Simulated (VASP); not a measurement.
BAs (zinc blende): the PBEsol highest Γ mode (no LO-TO splitting) against the volume, with the cell scaled uniformly; PBEsol's own equilibrium is at 13.631 Å³/atom. VASP (PAW), 520 eV cut-off, 15×15×15 Γ-centred mesh, Gaussian smearing of 0.010 eV, potentials B As.  Fit ln ω as a straight line in ln V.

```
V (Å³/atom)  ln(ω/cm⁻¹)
-----------  ----------
12.405           6.6336
12.814           6.6012
13.222           6.5697
13.631           6.5390
14.04            6.5092
14.449           6.4799
```

Problem. Fit the rows as the text says and predict the value at 11.996.

Solution. The slope is -1.01, a mode Grüneisen parameter of 1.01. The line misses the rows by up to 0.0003 and gives 6.6676 at 11.996. The run gave 6.6669, -0.0007 from the line.

Left out are failed runs and those whose mesh is unfit for this quantity.

The compound is BAs in the zinc blende structure.
